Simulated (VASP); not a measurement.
# RuRh (an interface model) in VASP: relaxation of the atoms with PBE

Aim: the relaxation of the atoms of RuRh (an interface model) with PBE.

Program: VASP 6.6.1. These are calculated values, not measurements. Logs are shortened: lines on timing, memory, paths and dates and some standing lists are left out, and cuts for length are marked.

## 1. The crystal as given

The cell holds a interface, 8 atoms: a = 2.719 Å, b = 2.719 Å, c = 27.376 Å, α = 90.00°, β = 90.00°, γ = 120.00°.

The cell was built by a generator and needn't be a form met in nature.

## 2. Relaxation of the atoms, PBE

INCAR reads:

```
PREC = Accurate ; ENCUT = 520
EDIFF = 1E-7 ; ISMEAR = 1
SIGMA = 0.1 ; LREAL = F
LASPH = T ; NELM = 120
ALGO = Fast ; ISIF = 2
LWAVE = F ; LCHARG = F
LDIPOL = T ; IDIPOL = 3
DIPOL = 0.5 0.5 0.499 ; GGA = PE
IBRION = 2 ; NSW = 90
EDIFFG = -0.02
```

KPOINTS reads:

```
Automatic mesh
0
Gamma
  14 14 1
```

POSCAR reads:

```
RuRh
1.0
    2.7193470000      0.0000000000      0.0000000000
   -1.3596735000      2.3550235400      0.0000000000
    0.0000000000      0.0000000000     27.3762814600
Ru Rh
4 4
Selective dynamics
Direct
    0.3333330000      0.6666670000      0.2191678200  F F F
    0.6666670000      0.3333330000      0.2976365900  T T T
    0.3333330000      0.6666670000      0.3761053600  T T T
    0.6666670000      0.3333330000      0.4545741200  T T T
    0.0000000000      1.0000000000      0.5404148500  T T T
    0.6666670000      0.3333330000      0.6205527300  T T T
    0.3333340000      0.6666660000      0.7006943000  T T T
    0.0000000000      1.0000000000      0.7808321800  T T T
```

Potentials or basis: VASP PAW PBE potentials, release 64 (Ru_pv, Rh_pv).

Started as:

```console
> cat potpaw_PBE.64/Ru_pv/POTCAR potpaw_PBE.64/Rh_pv/POTCAR > POTCAR
> mpirun -np 1 vasp_std > vasp.out
```

OUTCAR:

```text
PREC = Accurate
   ENCUT = 520
   EDIFF = 1E-7
   ISMEAR = 1
   LREAL = F
   LASPH = T
   NELM = 120
   ISIF = 2
   GGA = PE
   IBRION = 2
   NSW = 90
   EDIFFG = -0.02

 ion  position               nearest neighbor table
   1  0.333  0.667  0.219-   2 2.66   2 2.66   2 2.66
   2  0.667  0.333  0.298-   3 2.66   1 2.66   3 2.66   1 2.66   3 2.66   1 2.66
   3  0.333  0.667  0.376-   4 2.66   4 2.66   2 2.66   2 2.66   4 2.66   2 2.66
   4  0.667  0.333  0.455-   3 2.66   3 2.66   3 2.66   5 2.83   5 2.83   5 2.83
   5  0.000  0.000  0.540-   6 2.70   6 2.70   6 2.70   4 2.83   4 2.83   4 2.83
   6  0.667  0.333  0.621-   5 2.70   5 2.70   5 2.70   7 2.70   7 2.70   7 2.70
   7  0.333  0.667  0.701-   8 2.70   8 2.70   8 2.70   6 2.70   6 2.70   6 2.70
   8  0.000  0.000  0.781-   7 2.70   7 2.70   7 2.70

  LATTYP: Found a hexagonal cell.
 ALAT       =     2.7193470000
 C/A-ratio  =    10.0672262348

  Lattice vectors:

 A1 = (   2.7193470000,   0.0000000000,   0.0000000000)
 A2 = (  -1.3596735000,   2.3550235400,   0.0000000000)
 A3 = (   0.0000000000,   0.0000000000,  27.3762814600)

Analysis of symmetry for initial positions (statically):
=====================================================================
 Subroutine PRICEL returns:
 Original cell was already a primitive cell.

 Routine SETGRP: Setting up the symmetry group for a
 hexagonal supercell.

 Subroutine GETGRP returns: Found  6 space group operations
 (whereof  6 operations were pure point group operations)
 out of a pool of 24 trial point group operations.

The static configuration has the point symmetry C_3v.

Analysis of symmetry for dynamics (positions and initial velocities):
=====================================================================
 Subroutine PRICEL returns:
 Original cell was already a primitive cell.

 Routine SETGRP: Setting up the symmetry group for a
 hexagonal supercell.

 Subroutine GETGRP returns: Found  6 space group operations
 (whereof  6 operations were pure point group operations)
 out of a pool of 24 trial point group operations.

The dynamic configuration has the point symmetry C_3v.

Analysis of constrained symmetry for selective dynamics:
=====================================================================
 Subroutine PRICEL returns:
 Original cell was already a primitive cell.

 Routine SETGRP: Setting up the symmetry group for a
 hexagonal supercell.

 Subroutine GETGRP returns: Found  6 space group operations
 (whereof  6 operations were pure point group operations)
 out of a pool of 24 trial point group operations.

The constrained configuration has the point symmetry C_3v.

 Subroutine INISYM returns: Found  6 space group operations
 (whereof  6 operations are pure point group operations),
 and found     1 'primitive' translations

----------------------------------------------------------------------------------------

                                     Primitive cell

  volume of cell :     175.3212

  direct lattice vectors                    reciprocal lattice vectors
     2.719347000  0.000000000  0.000000000     0.367735342  0.212312103  0.000000000
    -1.359673500  2.355023540  0.000000000     0.000000000  0.424624206  0.000000000
     0.000000000  0.000000000 27.376281460     0.000000000  0.000000000  0.036527970

  length of vectors
     2.719347000  2.719346962 27.376281460     0.424624200  0.424624206  0.036527970

  position of ions in fractional coordinates (direct lattice)
     0.333333000  0.666667000  0.219167820
     0.666667000  0.333333000  0.297636590
     0.333333000  0.666667000  0.376105360
     0.666667000  0.333333000  0.454574120
     0.000000000  0.000000000  0.540414850
     0.666667000  0.333333000  0.620552730
     0.333334000  0.666666000  0.700694300
     0.000000000  0.000000000  0.780832180

  ion indices of the primitive-cell ions
   primitive index   ion index
                 1           1
                 2           2
                 3           3
                 4           4
                 5           5
[... 34 lines left out ...]
  0.142857  0.000000  0.000000      6.000000
  0.214286  0.000000  0.000000      6.000000
  0.285714  0.000000  0.000000      6.000000
  0.357143  0.000000  0.000000      6.000000
[... 16 lines left out ...]
  0.285714  0.285714  0.000000      6.000000
  0.357143  0.285714  0.000000      6.000000
   k-points           NKPTS =     24   k-points in BZ     NKDIM =     24   number of bands    NBANDS=     69
   number of dos      NEDOS =    301   number of ions     NIONS =      8
   total plane-waves  NPLWV =  84000
   dimension x,y,z NGX =    20 NGY =   20 NGZ =  210
   dimension x,y,z NGXF=    40 NGYF=   40 NGZF=  420
   ions per type =               4   4
   NGX,Y,Z   is equivalent  to a cutoff of  12.23, 12.23, 12.75 a.u.
   NGXF,Y,Z  is equivalent  to a cutoff of  24.45, 24.45, 25.51 a.u.
 SYSTEM =  unknown system
   PREC   = accura    normal or accurate (medium, high low for compatibility)
   ISTART =      0    job   : 0-new  1-cont  2-samecut
   ICHARG =      2    charge: 1-file 2-atom 10-const
   ISPIN  =      1    spin polarized calculation?
   LNONCOLLINEAR =      F non collinear calculations
   LSORBIT =      F    spin-orbit coupling
   LASPH  =      T    aspherical Exc in radial PAW
   ENCUT  =  520.0 eV  38.22 Ry    6.18 a.u.   5.06  5.06 50.90*2*pi/ulx,y,z
   NELM   =    120;   NELMIN=  2; NELMDL= -5     # of ELM steps
   EDIFF  = 0.1E-06   stopping-criterion for ELM
   LREAL  =      F    real-space projection
   EDIFFG = -.2E-01   stopping-criterion for IOM
   NSW    =     90    number of steps for IOM
   IBRION =      2    ionic relax: 0-MD 1-quasi-New 2-CG
   NFREE  =      1    steps in history (QN), initial steepest desc. (CG)
   ISIF   =      2    stress and relaxation
   ISYM   =      2    0-nonsym 1-usesym 2-fastsym
   POTIM  = 0.5000    time-step for ionic-motion
   TEBEG  =    0.0;   TEEND  =   0.0 temperature during run
   PSTRESS=    0.0 pullay stress
   NELECT =     116.0000    total number of electrons
   NUPDOWN=      -1.0000    fix difference up-down
   EMIN   =  10.00;   EMAX   =-10.00  energy-range for DOS
   EFERMI =   0.00;   METHOD = LEGACY
   ISMEAR =     1;   SIGMA  =   0.10  broadening in eV -4-tet -1-fermi 0-gaus
   EFERMI_NEDOS =   21; number of points for ismear=-14 and -15
   IALGO  =     68    algorithm
   IMIX   =      4    mixing-type and parameters
     AMIX     =   0.40;   BMIX     =  1.00
     AMIX_MAG =   1.60;   BMIX_MAG =  1.00
  volume/ion in A,a.u.               =      21.92       147.89
  Fermi-wavevector in a.u.,A,eV,Ry     =   1.426536  2.695762 27.687921  2.035005
  Thomas-Fermi vector in A             =   2.546802
   LORBIT       =      0    0 simple, 1 ext, 2 COOP (PROOUT), +10 PAW based schemes
   GGA     = PE    functional components
   LHFCALC =     F    Hartree Fock is set to
   AEXX    =    0.0000 exact exchange contribution
   IVDW    =     0    specifies the selected vdW correction
   LEPSILON=     F    determine dielectric tensor
   LRPA    =     F    only Hartree local field effects (RPA)
 conjugate gradient relaxation of ions
 non-spin polarized calculation
 RMM-DIIS sequential band-by-band and
 Methfessel and Paxton  Order N= 1 SIGMA  =   0.10
  energy-cutoff  :      520.00
  volume of cell :      175.32
 maximum number of plane-waves:      4763
   NGX = 11   NGY = 11   NGZ =101

--------------------------------------- Ionic step        1  -------------------------------------------

 number of electron     115.9999999 magnetization

 Free energy of the ion-electron system (eV)
  ---------------------------------------------------
  ext. energy  EPLUGINS =         0.00000000
  ---------------------------------------------------
  free energy    TOTEN  =       -63.93427068 eV

  energy without entropy =      -63.93401122  energy(sigma->0) =      -63.93418420

------------------------ aborting loop because EDIFF is reached ----------------------------------------

  FORCE on cell =-STRESS in cart. coord.  units (eV):
  Direction    XX          YY          ZZ          XY          YZ          ZX
  --------------------------------------------------------------------------------------
  -------------------------------------------------------------------------------------
  Total       -4.8272735     -4.8272733     -4.6247649      0.0000000     -0.0000000     -0.0000000
  in kB      -44.1141734    -44.1141718    -42.2635434      0.0000000     -0.0000000     -0.0000000
  external PRESSURE =     -43.4972962 kB  Pullay stress =       0.0000000 kB
[... 107 lines left out ...]
  FREE ENERGIE OF THE ION-ELECTRON SYSTEM (eV)
  ---------------------------------------------------
  free  energy   TOTEN  =       -63.9889690591 eV

  energy  without entropy=      -63.9901246790  energy(sigma->0) =      -63.98935427

 vacuum level on the upper side and lower side of the slab       (xc-potential included)         0.058        -0.065

 dipolmoment           0.000000      0.000000     -0.000546 electrons x Angstroem

[... ionic steps 4 to 18 ...]

--------------------------------------- Ionic step       19  -------------------------------------------

 number of electron     116.0000001 magnetization

------------------------ aborting loop because EDIFF is reached ----------------------------------------
[... 79 lines left out ...]
--------------------------------------- Ionic step       21  -------------------------------------------

 number of electron     115.9999998 magnetization

 dipolmoment           0.000000      0.000000      0.004020 electrons x Angstroem

 Free energy of the ion-electron system (eV)
  ---------------------------------------------------
  ext. energy  EPLUGINS =         0.00000000
  ---------------------------------------------------
  free energy    TOTEN  =       -64.02842775 eV

  energy without entropy =      -64.02746160  energy(sigma->0) =      -64.02810570

 E-fermi :   5.8354     XC(G=0):  -9.5531

 val. band max:        5.8277942553   @ k =   0.4286   0.0000   0.0000
 cond. band min:       5.8366804888   @ k =   0.3571   0.1429   0.0000
 fundamental gap:      0.0088862335
 Fermi energy:         5.8353898586

 k-point     1 :       0.0000    0.0000    0.0000
  band No.  band energies     occupation
      1     -41.1470      2.00000
      2     -40.8987      2.00000
      3     -40.6417      2.00000
      4     -40.6078      2.00000
      5     -40.6078      2.00000
      6     -40.5609      2.00000
[... 1717 lines left out ...]
     68      12.5715      0.00000
     69      13.0181      0.00000

------------------------ aborting loop because EDIFF is reached ----------------------------------------

 vacuum level on the upper side and lower side of the slab       (xc-potential included)        -0.126        -0.274

  FORCE on cell =-STRESS in cart. coord.  units (eV):
  Direction    XX          YY          ZZ          XY          YZ          ZX
  --------------------------------------------------------------------------------------
  -------------------------------------------------------------------------------------
  Total       -3.4933201     -3.4933199     -0.0384562      0.0000000     -0.0000000     -0.0000000
  in kB      -31.9238030    -31.9238018     -0.3514330      0.0000000     -0.0000000     -0.0000000
  external PRESSURE =     -21.3996793 kB  Pullay stress =       0.0000000 kB
[... 23 lines left out ...]
  FREE ENERGIE OF THE ION-ELECTRON SYSTEM (eV)
  ---------------------------------------------------
  free  energy   TOTEN  =       -64.0284277476 eV

  energy  without entropy=      -64.0274616016  energy(sigma->0) =      -64.02810570

 reached required accuracy - stopping structural energy minimisation

 vacuum level on the upper side and lower side of the slab        10.780        10.630
```

Run time: 1.9 h. Hardware: 1 thread of Intel Xeon Platinum 8488C (Sapphire Rapids), shared host; peak memory 0.45 GiB.

What came out:

| Quantity | Value |
| --- | --- |
| Free energy | -64.0284 eV |
| Energy gained by relaxing | 11.8 meV/atom |
| Ionic steps | 21 |
| Band gap on the k mesh | none (metal or under the smearing width) |

Step by step:
```tsv
step	energy change (eV)	largest force (eV/Å)	pressure (GPa)
1	0.0000	0.8667	-4.35
2	-0.0488	0.5239	-4.39
3	-0.0547	0.4244	-4.33
4	-0.0547	0.4308	-4.33
5	-0.0573	0.4380	-4.33
6	-0.0596	0.4546	-4.29
7	-0.0614	0.4415	-4.26
8	-0.0662	0.4014	-4.15
9	-0.0732	0.3201	-3.93
10	-0.0769	0.3231	-3.43
11	-0.0797	0.3017	-3.31
12	-0.0860	0.2358	-2.92
13	-0.0891	0.1428	-2.10
14	-0.0896	0.1334	-2.32
15	-0.0916	0.0984	-2.28
16	-0.0929	0.1193	-2.20
17	-0.0936	0.0760	-2.17
18	-0.0938	0.0645	-2.15
19	-0.0941	0.0286	-2.14
20	-0.0941	0.0288	-2.13
21	-0.0942	0.0058	-2.14
```

Final structure:
```
Ru Rh
1.0
     2.71935    0.00000    0.00000
    -1.35967    2.35502    0.00000
     0.00000    0.00000   27.37628
Ru Rh
4 4
Direct
  0.33333 0.66667 0.21917
  0.66667 0.33333 0.29478
  0.33333 0.66667 0.37322
  0.66667 0.33333 0.45180
  0.00000 0.00000 0.53242
  0.66667 0.33333 0.61400
  0.33333 0.66667 0.69359
  0.00000 0.00000 0.77251
```
